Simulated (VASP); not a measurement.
# VASP 6.6.1, PBEsol single-point calculation, RbBiO₃ (distorted cubic perovskite)

INCAR

```
LWAVE = .FALSE.
LASPH = .TRUE.
EDIFF = 1E-7
IBRION = -1
NELM = 120
PREC = Accurate
ISIF = 2
ENCUT = 520
GGA = PS
SIGMA = 0.02
LCHARG = .FALSE.
LREAL = .FALSE.
ISMEAR = -1
NBANDS = 29
NSW = 0
```

KPOINTS

```
KPOINTS created by Atomic Simulation Environment
0
Gamma
6 6 6
0 0 0
```

POSCAR

```
Rb Bi O
 1.0000000000000000
     4.1132999999999997   -0.0664000000000000    0.0618000000000000
    -0.0664000000000000    4.2625999999999999   -0.0553000000000000
     0.0618000000000000   -0.0553000000000000    4.1718000000000002
 Rb  Bi  O
   1   1   3
Cartesian
  4.0585237899999997 -0.1155835200000000  4.1684078200000005
  1.9211160100000000  2.0026857599999999  1.7627651200000001
  1.8541260799999999  2.2316105600000000  0.0357371600000000
  2.1518329800000000  0.0624920200000000  2.0878236900000000
  3.8357307899999999  1.8580930599999999  1.9164170700000001
```

VASP ran with the recommended PBE PAW datasets (42 valence electrons in the cell).

Command

```
mpirun -np 1 vasp_std
```

OSZICAR

```
N       E                     dE             d eps       ncg     rms          rms(c)
DAV:   1     0.451876199865E+03    0.45188E+03   -0.22297E+04  6501   0.167E+03
DAV:   2     0.164572810984E+02   -0.43542E+03   -0.41484E+03  7323   0.450E+02
DAV:   3    -0.273900733637E+02   -0.43847E+02   -0.43202E+02  7689   0.146E+02
DAV:   4    -0.290388987805E+02   -0.16488E+01   -0.16429E+01  9557   0.284E+01
DAV:   5    -0.290871138451E+02   -0.48215E-01   -0.48191E-01  8574   0.405E+00    0.131E+01
DAV:   6    -0.243038432164E+02    0.47833E+01   -0.17019E+01 10663   0.613E+01    0.621E+00
DAV:   7    -0.243570759391E+02   -0.53233E-01   -0.20988E+00  7291   0.868E+00    0.338E+00
DAV:   8    -0.243108777808E+02    0.46198E-01   -0.25015E-01  8281   0.396E+00    0.147E+00
DAV:   9    -0.242973689858E+02    0.13509E-01   -0.63637E-02  8269   0.198E+00    0.394E-01
DAV:  10    -0.242951744077E+02    0.21946E-02   -0.16041E-02  9871   0.102E+00    0.167E-01
DAV:  11    -0.242952077271E+02   -0.33319E-04   -0.19485E-03  7597   0.278E-01    0.986E-02
DAV:  12    -0.242952796649E+02   -0.71938E-04   -0.47418E-04  9286   0.177E-01    0.258E-02
DAV:  13    -0.242952707985E+02    0.88664E-05   -0.58058E-05  8839   0.623E-02    0.799E-03
DAV:  14    -0.242952717051E+02   -0.90661E-06   -0.11130E-05  8520   0.269E-02    0.375E-03
DAV:  15    -0.242952718938E+02   -0.18870E-06   -0.10868E-06  7778   0.760E-03    0.116E-03
DAV:  16    -0.242952718766E+02    0.17200E-07   -0.12559E-07  5661   0.335E-03
   1 F= -.24295272E+02 E0= -.24294483E+02  d E =-.157845E-02
```

From OUTCAR

```
k-points           NKPTS =    112   k-points in BZ     NKDIM =    112   number of bands    NBANDS=     29

   NELECT =      42.0000    total number of electrons

   dimension x,y,z NGX =    32 NGY =   32 NGZ =   32
   dimension x,y,z NGXF=    64 NGYF=   64 NGZF=   64

  energy-cutoff  :      520.00
  volume of cell :       73.10
      direct lattice vectors                 reciprocal lattice vectors
     4.113300000 -0.066400000  0.061800000     0.243227609  0.003742740 -0.003553500
    -0.066400000  4.262600000 -0.055300000     0.003742740  0.234696545  0.003055616
     0.061800000 -0.055300000  4.171800000    -0.003553500  0.003055616  0.239797829

 k-points in reciprocal lattice and weights: KPOINTS created by Atomic Simulation Env
   0.00000000  0.00000000  0.00000000       0.005
   0.16666667 -0.00000000  0.00000000       0.009
   0.33333333 -0.00000000  0.00000000       0.009
   0.50000000 -0.00000000 -0.00000000       0.005
   0.00000000  0.16666667 -0.00000000       0.009
   0.16666667  0.16666667  0.00000000       0.009
   0.33333333  0.16666667  0.00000000       0.009
   0.50000000  0.16666667  0.00000000       0.009
   ...

 E-fermi :   3.2106

 k-point     1 :       0.0000    0.0000    0.0000
  band No.  band energies     occupation
      1     -20.5842      2.00000
      2     -20.0478      2.00000
      3     -19.2353      2.00000
      4     -18.5219      2.00000
      5     -18.4477      2.00000
      6     -18.4162      2.00000
      7     -15.6065      2.00000
      8     -11.7753      2.00000
      9     -11.5006      2.00000
     10      -5.0450      2.00000
     11      -4.9312      2.00000
     12      -4.8064      2.00000
     13      -2.2987      2.00000
     14      -2.1123      2.00000
     15      -1.5571      2.00000
     16      -0.2732      2.00000
     17       1.9116      2.00000
     18       1.9927      2.00000
     19       2.1815      2.00000
     20       2.4486      2.00000
     21       2.6764      2.00000
     22       2.8431      2.00000
     23      10.1368      0.00000
     24      10.5881      0.00000
     25      10.8232      0.00000
     26      12.6046      0.00000
     27      12.8517      0.00000
     28      13.2555      0.00000
     29      14.3756      0.00000

 k-point     2 :       0.1667   -0.0000    0.0000
  band No.  band energies     occupation
      1     -20.5682      2.00000
      2     -20.0363      2.00000
      3     -19.1798      2.00000
      4     -18.5196      2.00000
      5     -18.4527      2.00000
      6     -18.4216      2.00000
      7     -15.5185      2.00000
      8     -11.9403      2.00000
      9     -11.7311      2.00000
     10      -4.9797      2.00000
     11      -4.8560      2.00000
     12      -4.7604      2.00000
     13      -3.3414      2.00000
     14      -1.7561      2.00000
     15      -1.3556      2.00000
     16       0.4152      2.00000
     17       1.7861      2.00000
     18       1.9591      2.00000
     19       2.1406      2.00000
     20       2.4130      2.00000
     21       2.6258      2.00000
     22       3.1093      1.98741
     23      10.5862      0.00000
     24      10.8482      0.00000
     25      11.1171      0.00000
     26      12.6421      0.00000
     27      12.9576      0.00000
     28      13.3935      0.00000
     29      14.4413      0.00000

 k-point     3 :       0.3333   -0.0000    0.0000
  band No.  band energies     occupation
      1     -20.5355      2.00000
      2     -20.0185      2.00000
      3     -19.0628      2.00000
      4     -18.5124      2.00000
      5     -18.4627      2.00000
      6     -18.4327      2.00000
      7     -15.2451      2.00000
      8     -12.7933      2.00000
      9     -11.7387      2.00000
     10      -4.8365      2.00000
     11      -4.7266      2.00000
     12      -4.6858      2.00000
     13      -4.0582      2.00000
     14      -1.7435      2.00000
     15      -1.2960      2.00000
     16       0.7999      2.00000
     17       1.5271      2.00000
     18       1.8852      2.00000
     19       2.1772      2.00000
     20       2.3906      2.00000
     21       2.5939      2.00000
     22       4.3808      0.00000
     23      11.0556      0.00000
     24      11.4406      0.00000
     25      11.8714      0.00000
     26      12.9469      0.00000
     27      13.2660      0.00000
     28      13.6050      0.00000
     29      14.2460      0.00000

 k-point     4 :       0.5000   -0.0000   -0.0000
  band No.  band energies     occupation
      1     -20.5186      2.00000
      2     -20.0117      2.00000
      3     -19.0025      2.00000
      4     -18.5066      2.00000
      5     -18.4680      2.00000
      6     -18.4386      2.00000
      7     -14.9974      2.00000
      8     -13.3269      2.00000
      9     -11.7345      2.00000
     10      -4.7439      2.00000
     11      -4.7342      2.00000
     12      -4.6353      2.00000
     13      -4.2404      2.00000
     14      -1.7560      2.00000
     15      -1.3029      2.00000
     16       0.7668      2.00000
     17       1.4085      2.00000
     18       1.8279      2.00000
     19       2.1852      2.00000
     20       2.3521      2.00000
     21       2.5830      2.00000
     22       5.4489      0.00000
     23      10.8866      0.00000
     24      11.6666      0.00000
     25      12.3205      0.00000
     26      13.1099      0.00000
     27      13.4164      0.00000
     28      13.8935      0.00000
     29      14.7387      0.00000

 k-point     5 :       0.0000    0.1667   -0.0000
  band No.  band energies     occupation
      1     -20.5708      2.00000
      2     -20.0462      2.00000
      3     -19.2075      2.00000
      4     -18.5256      2.00000
      5     -18.4474      2.00000
      6     -18.4190      2.00000
      7     -15.5239      2.00000
      8     -12.0371      2.00000
      9     -11.5071      2.00000
     10      -4.9715      2.00000
     11      -4.8659      2.00000
     12      -4.7561      2.00000
     13      -2.8366      2.00000
     14      -2.1426      2.00000
     15      -1.5719      2.00000
     16       0.2785      2.00000
     17       1.7759      2.00000
     18       1.9375      2.00000
     19       2.1373      2.00000
     20       2.3999      2.00000
     21       2.6534      2.00000
     22       3.2140      0.91506
     23      10.4307      0.00000
     24      10.8891      0.00000
     25      11.1919      0.00000
     26      12.6231      0.00000
     27      12.9393      0.00000
     28      13.3751      0.00000
     29      14.3122      0.00000

 k-point     6 :       0.1667    0.1667    0.0000
  band No.  band energies     occupation
      1     -20.5545      2.00000
      2     -20.0367      2.00000
      3     -19.1506      2.00000
      4     -18.5227      2.00000
      5     -18.4524      2.00000
      6     -18.4233      2.00000
      7     -15.4315      2.00000
      8     -12.1526      2.00000
      9     -11.7827      2.00000
     10      -4.9015      2.00000
     11      -4.8074      2.00000
     12      -4.7387      2.00000
     13      -3.7878      2.00000
     14      -1.7308      2.00000
     15      -1.0308      2.00000
     16       0.5143      2.00000
     17       1.5938      2.00000
     18       1.9489      2.00000
     19       2.1246      2.00000
     20       2.2959      2.00000
     21       2.5680      2.00000
     22       3.6329      0.00000
     23      10.8096      0.00000
     24      11.1188      0.00000
     25      11.4539      0.00000
     26      12.3812      0.00000
     27      12.9942      0.00000
     28      13.5639      0.00000
     29      14.6610      0.00000

 k-point     7 :       0.3333    0.1667    0.0000
  band No.  band energies     occupation
      1     -20.5256      2.00000
      2     -20.0180      2.00000
      3     -19.0289      2.00000
      4     -18.5158      2.00000
      5     -18.4624      2.00000
      6     -18.4332      2.00000
      7     -15.1490      2.00000
      8     -12.8336      2.00000
      9     -11.9468      2.00000
     10      -4.8442      2.00000
     11      -4.7303      2.00000
     12      -4.6629      2.00000
     13      -4.5513      2.00000
     14      -1.7018      2.00000
     15      -0.5260      2.00000
     16       0.8026      2.00000
     17       1.3114      2.00000
     18       1.9703      2.00000
     19       2.0747      2.00000
     20       2.4275      2.00000
     21       2.5571      2.00000
     22       4.7357      0.00000
     23      11.1502      0.00000
     24      11.4079      0.00000
     25      12.1098      0.00000
     26      12.5659      0.00000
     27      13.3378      0.00000
     28      13.8363      0.00000
     29      14.4487      0.00000

 ...

  Total        8.1308373      4.0802156     18.3832041      0.6887286     -2.0125465      0.5031962
  in kB      178.2113486     89.4299936    402.9222897     15.0955233    -44.1109098     11.0290319
  external PRESSURE =     223.5212107 kB  Pullay stress =       0.0000000 kB

 POSITION                                       TOTAL-FORCE (eV/Angst)
 -----------------------------------------------------------------------------------
      4.05852     -0.11558      4.16841         0.123712     -0.285413     -0.683963
      1.92112      2.00269      1.76277        -2.808732      1.310503     10.051792
      1.85413      2.23161      0.03574        -0.524372      1.124869    -10.418366
      2.15183      0.06249      2.08782        -0.697031     -2.754087      0.302008
      3.83573      1.85809      1.91642         3.906423      0.604128      0.748529
 -----------------------------------------------------------------------------------
    total drift:                                0.000022      0.000665      0.000298

  FREE ENERGIE OF THE ION-ELECTRON SYSTEM (eV)
  ---------------------------------------------------
  free  energy   TOTEN  =       -24.2952718766 eV

  energy  without entropy=      -24.2936934235  energy(sigma->0) =      -24.29448265
```

```
gap between bands v and c on the k mesh : -0.46 eV (bands overlap: a metal)
least direct gap on the k mesh          : 0.17 eV
pressure                                : 22.4 GPa
largest force                           : 10.52 eV/Å
```

Band v is the last that the valence electrons fill when counted band by band, and c is the next.

The run took about 2.3 min on one core of a shared host (Intel Xeon Platinum 8488C) and held 0.33 GiB at most.
